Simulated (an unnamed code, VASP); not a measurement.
# Cross-check of Al4Si5O16 (amorphous 71SiO2-29Al2O3 (mol %)) between VASP and the unnamed code, part 2 of 2

One calculation is typed for both programs; each brings its own data sets. How far apart do they land? Of the first pair: The structure shown is the start of the unnamed-code relaxation below; VASP solves that cell, so the two are compared at the walk's first step.

VASP 6.6.1 and the unnamed code.

So far. Step 3 (VASP: single point, PBE, start cell, pair 1): The run ends at a pressure of 3.16 GPa, with forces up to 2.4 eV/Å.

### 6. VASP: single point, PBE, relaxed cell, pair 2

Level of this step: PBE; plane waves and PAW (Si, Al, O) (VASP).

The same cell, functional, mesh and smearing now go to VASP, with its own data sets.

INCAR reads:

```
SYSTEM = Al4Si5O16
PREC = Accurate
ENCUT = 600
EDIFF = 1E-06
NELM = 120
ISMEAR = -1
SIGMA = 0.025
LREAL = Auto
ALGO = Normal
GGA = PE
NBANDS = 328
LORBIT = 11
LWAVE = .FALSE.
LCHARG = .FALSE.
ISIF = 2
LASPH = .TRUE.
GGA_COMPAT = .FALSE.
EFERMI = MIDGAP
NCORE = 2
```

POSCAR reads:

```
Al4Si5O16
1.0
   10.9525400000      0.4566570000     -0.1225430000
    0.4566570000     10.9756090000     -0.2135880000
   -0.1225430000     -0.2135880000     11.0237180000
Si Al O
20 16 64
Direct
    0.9620400000      0.2880900000      0.4012700000
    0.7492200000      0.8757300000      0.8195100000
    0.7567200000      0.6844500000      0.6163100000
    0.8010400000      0.2804300000      0.8544200000
    0.2407000000      0.9600000000      0.9866100000
    0.0304800000      0.9379700000      0.1579800000
    0.4580600000      0.4049400000      0.0705200000
    0.1689300000      0.2227200000      0.9982800000
    0.3697400000      0.2921200000      0.5919000000
    0.1590600000      0.7233400000      0.8327000000
    0.7357100000      0.1321300000      0.3881200000
    0.4286300000      0.6419400000      0.7995100000
    0.1448800000      0.8836000000      0.4001000000
    0.5149500000      0.3421600000      0.3592600000
    0.1497400000      0.3280900000      0.7405700000
    0.8593100000      0.0807200000      0.6484200000
    0.3312600000      0.6711600000      0.3002000000
    0.5256000000      0.3609500000      0.8085500000
    0.9454700000      0.4697400000      0.6056700000
    0.6736500000      0.8777500000      0.2475700000
    0.1886600000      0.4990800000      0.9854500000
    0.9921300000      0.6756200000      0.4583200000
    0.7011300000      0.4463200000      0.2020500000
    0.3960800000      0.1686800000      0.1830600000
    0.4830000000      0.7615900000      0.5410300000
    0.3706100000      0.0301200000      0.4523600000
    0.8858000000      0.1908500000      0.0844000000
    0.6076900000      0.6328800000      0.3629100000
    0.9776500000      0.8589000000      0.6312100000
    0.9485900000      0.7142900000      0.9904000000
[... 64 atom lines left out ...]
    0.0168800000      0.8008400000      0.1031800000
    0.6387900000      0.9587700000      0.8810100000
    0.0890200000      0.6330000000      0.9255500000
    0.3329100000      0.4905100000      0.0514700000
    0.5140000000      0.1259300000      0.0850900000
    0.0736500000      0.8042100000      0.4961800000
```

KPOINTS reads:

```
Automatic mesh
0
Gamma
1 1 1
0 0 0
```

Potentials, in the order of the species: Si, Al and O (PBE family, release 64).

On the command line:

```bash
mpirun -np 8 vasp_gam
```

The log of the run:

```text
[... set-up lines as in an earlier step ...]
 entering main loop
       N       E                     dE             d eps       ncg     rms          rms(c)
DAV:   1     0.480165681159E+04    0.48017E+04   -0.32441E+05   672   0.170E+03
DAV:   2    -0.441595600197E+03   -0.52433E+04   -0.50804E+04   808   0.383E+02
DAV:   3    -0.861230813211E+03   -0.41964E+03   -0.41677E+03   776   0.114E+02
DAV:   4    -0.869783796410E+03   -0.85530E+01   -0.85148E+01   784   0.176E+01
[...]
DAV:  17    -0.759818978893E+03    0.63148E-05   -0.66099E-05   800   0.243E-02    0.153E-02
DAV:  18    -0.759818976213E+03    0.26798E-05   -0.32039E-05   784   0.157E-02    0.681E-03
DAV:  19    -0.759818976124E+03    0.89465E-07   -0.45847E-06   648   0.581E-03
   1 F= -.75981898E+03 E0= -.75981898E+03  d E =0.000000E+00
```

Hardware: 8 MPI ranks of Intel Xeon 6975P-C (Granite Rapids), shared host.

Parts of OUTCAR (step 6):

```text
  Total       -1.3568403     -1.2115634     -1.5200306     -0.0348148     -0.1402548      0.1461287
  in kB       -1.6441148     -1.4680794     -1.8418563     -0.0421859     -0.1699499      0.1770675
  external PRESSURE =      -1.6513502 kB  Pullay stress =       0.0000000 kB

 POSITION                                       TOTAL-FORCE (eV/Angst)
 -----------------------------------------------------------------------------------
     10.61917      3.51558      4.24406        -0.037712     -0.030882     -0.039740
      8.50535      9.77877      8.75519         0.008668      0.013509     -0.042462
      8.52504      7.72618      6.55511        -0.028071     -0.008816      0.004814
      8.79678      3.26120      9.26083        -0.012172      0.011907     -0.093801
      2.95376     10.43577     10.64157         0.024083     -0.021615     -0.029609
      0.74280     10.27497      1.53745        -0.003694      0.009512      0.038145
[...]
9.21400      9.31514      2.13328         0.051862     -0.022776     -0.015027
      7.24661      7.49689      5.56072        -0.030641      0.001294     -0.043516
      6.93452      8.88687      3.40028        -0.024688     -0.056217      0.029521
      6.76206      2.68611      4.14216         0.001172      0.014562     -0.009124
      0.93033      8.26137      7.87600        -0.046000      0.033202     -0.041759
      2.02520      3.67871      9.77789        -0.002688      0.007317      0.004799
      7.90894      8.62715      7.74008         0.002987      0.019565      0.010253
[...]
-----------------------------------------------------------------------------------
    total drift:                                0.010404     -0.016238      0.001662

  FREE ENERGIE OF THE ION-ELECTRON SYSTEM (eV)
  ---------------------------------------------------
  free  energy   TOTEN  =      -759.8189761239 eV

  energy  without entropy=     -759.8189761239  energy(sigma->0) =     -759.81897612

[... 1 part as in an earlier step ...]

[... 2 further parts left out ...]
[key lines of the parts left out:]
E-fermi :   3.8719
```

The run ends at a pressure of -0.17 GPa, with forces up to 0.095 eV/Å.

### 7. Comparison

What differs besides the data sets and the points named for the pairs above, as far as they apply: the cutoff is 420 eV in the unnamed code and 600 eV in VASP (PREC = Accurate, projectors in real space). Total energies have different zeros and are not compared.

Compared:

| quantity | unnamed code | VASP | difference |
| --- | --- | --- | --- |
| pressure (GPa) | 0.00 | -0.17 | +0.17 |
| gap on the k mesh (eV) | 3.681 | 3.666 | +0.015 |

Forces on 7 of the 100 atoms, those with the largest forces and the largest differences (eV/Å; atoms numbered as in POSCAR):

| atom | unnamed code x, y, z | VASP x, y, z |
| --- | --- | --- |
| Si4 | -0.008, -0.005, -0.004 | -0.012, 0.012, -0.094 |
| Si15 | -0.011, -0.005, -0.001 | -0.013, 0.050, 0.059 |
| Si19 | -0.019, 0.016, -0.006 | -0.058, -0.002, 0.065 |
| Si20 | 0.010, -0.002, 0.000 | -0.006, 0.085, -0.022 |
| O46 | -0.013, 0.008, -0.010 | -0.046, 0.033, -0.042 |
| O52 | -0.002, -0.002, -0.004 | 0.062, -0.011, 0.045 |
| O96 | -0.011, 0.004, 0.010 | -0.051, 0.026, 0.051 |

The forces differ by 23 meV/Å r.m.s., where the r.m.s. force is 0.007 eV/Å in the unnamed code and 0.024 eV/Å in VASP: the atoms lie near their places of rest in the unnamed code, so a percentage would say little (all taken over all components). A gap on the mesh is an upper bound, since the band edges may lie between its points.

### 8. Results

```json
{"r.m.s. force difference (single point, PBE, start cell, pair 1)": "3.5 % of the r.m.s. force", "r.m.s. force difference (single point, PBE, relaxed cell, pair 2)": "23 meV/Å"}
```

What this shows: The r.m.s. force difference is 23 meV/Å (single point, PBE, relaxed cell, pair 2), beyond the 12 meV/Å picked in this series as the mark of a large difference. What causes the difference of the single point, PBE, start cell, pair 1 pair stays open here. What causes the difference of the single point, PBE, relaxed cell, pair 2 pair stays open here. Such differences can come from data sets, numerical settings and the points named under the comparisons, not from the functional's error against experiment.

[Lines on the potential files, build, host, timing and source positions are cut from VASP's logs without a mark.]

[Logs are printed without paths, hosts, clocks, repeated set-up lines and the standing remarks that a program may print on its own settings, such as how far it seeks lower states.]

[Hosts, paths, dates, database ids (printed as entryN), source tags and the programs' standing remarks are cut or masked in the printed files.]

[VASP runs that did not converge can be left out without a line of their own.]
